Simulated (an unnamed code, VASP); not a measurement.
**Two plane-wave programs on AlPCl2**

```xyz
4
Lattice="3.9299 0.0000 0.0000 -1.9649 3.4034 0.0000 0.0000 0.0000 33.9600" Properties=species:S:1:pos:R:3 pbc="T T T"
Al    0.0000    2.2689   16.4123
P     1.9649    1.1345   15.6448
Cl    0.0000    2.2689   18.5099
Cl    1.9649    1.1345   13.5731
```

Alike in both runs: task single point; functional PBE; dispersion D3(BJ); k mesh 9 × 9 × 1; occupations gaussian, width 0.02 eV; non-collinear spin, spin-orbit coupling.

|  | VASP | unnamed code |
| --- | --- | --- |
| version | VASP 6.6.1 | unnamed code |
| potentials or method | VASP PAW PBE potentials, release 64 (Al, P, Cl) | plane waves, PAW |
| plane-wave cutoff (eV) | 520 | 420 |
| valence electrons in the cell | 22 | 22 |

```csv
,VASP,unnamed code,unnamed code less VASP
gap on the k mesh at the Fermi level (eV),1.87,1.86,-0.008
least direct gap on the mesh (eV),1.87,1.86,-0.008
rms of the force components (eV/Å),0.042,0.001,-0.0415
net moment per atom (μB),0.00,0.00,0.000
dispersion energy (meV/atom),-168.1,-168.1,+0.02
```

Atom by atom the forces differ by 0.042 eV/Å (rms over components). The functional is the same, so the differences come from potentials, cutoffs and numerics.
